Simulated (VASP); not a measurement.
A convergence study with VASP on Mo (bcc): one setting is varied, all else stays as given below, so the limit is that of these other settings.

```
CELL_PARAMETERS angstrom
     -1.57500     1.57500     1.57500
      1.57500    -1.57500     1.57500
      1.57500     1.57500    -1.57500
ATOMIC_POSITIONS crystal
  Mo 0.00000 0.00000 0.00000
```

All values below come from PBEsol GGA, VASP's PBE PAW potentials (set 64) (plane waves; VASP). The tightest run used: 550 eV cut-off, 22×22×22 Monkhorst-Pack mesh, first-order Methfessel-Paxton smearing of 0.10 eV, potentials Mo_sv.

```tsv
setting	E (eV/atom)	pressure (GPa)	irreducible k-points
1×1×1 mesh	-10.7824	140.98	1
2×2×2 mesh	-8.8491	36.06	2
3×3×3 mesh	-11.2022	8.34	4
4×4×4 mesh	-11.9751	-7.29	6
5×5×5 mesh	-11.7973	-7.44	10
6×6×6 mesh	-11.7328	-4.31	14
7×7×7 mesh	-11.7340	-4.02	20
8×8×8 mesh	-11.7661	-4.72	26
9×9×9 mesh	-11.7893	-5.23	35
10×10×10 mesh	-11.7882	-5.44	44
11×11×11 mesh	-11.7480	-4.54	56
```

**Question.** These are the cheaper rows. Estimate the results at 22×22×22 mesh, and how far the last row shown lies from them.

**Answer.** 
```tsv
quantity	tightest run	last row shown is off by
E (eV/atom)	-11.7738	0.0258
pressure (GPa)	-4.80	0.26
```

The compound is Mo in the bcc structure. The cell was not relaxed at this level.
